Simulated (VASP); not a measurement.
```yaml
crystal:
  lattice:
    - [2.26684, 0.00000, 0.00000]
    - [-1.13342, 1.96314, 0.00000]
    - [0.00000, 0.00000, 29.13747]
  atoms:
    - { symbol: Be, position: [0.66667, 0.33333, 0.34532] }
    - { symbol: Be, position: [0.33333, 0.66667, 0.28236] }
    - { symbol: Be, position: [0.66667, 0.33333, 0.46910] }
    - { symbol: Be, position: [0.33333, 0.66667, 0.40724] }
    - { symbol: Be, position: [0.66667, 0.33333, 0.59276] }
    - { symbol: Be, position: [0.33333, 0.66667, 0.53090] }
    - { symbol: Be, position: [0.66667, 0.33333, 0.71764] }
    - { symbol: Be, position: [0.33333, 0.66667, 0.65468] }
```

Level of theory: PBE GGA, VASP's PBE PAW potentials (set 64) (plane waves; VASP 6.6.1). Settings: PREC = Normal, 400 eV cut-off, 14×14×1 Γ-centred mesh, first-order Methfessel-Paxton smearing of 0.10 eV, potentials Be.

What does the run give for the energy per atom (σ→0), band gap (on the k-mesh) with the smallest direct gap where there is one?

The band gap (on the k-mesh) comes out as none (metal, semimetal or under 0.01 eV). The energy per atom (σ→0) is -3.644 eV/atom.

Only differences to runs with the same potentials and settings are physical.

The cell is a thin slab with vacuum, built from Be (hcp): (001) face.
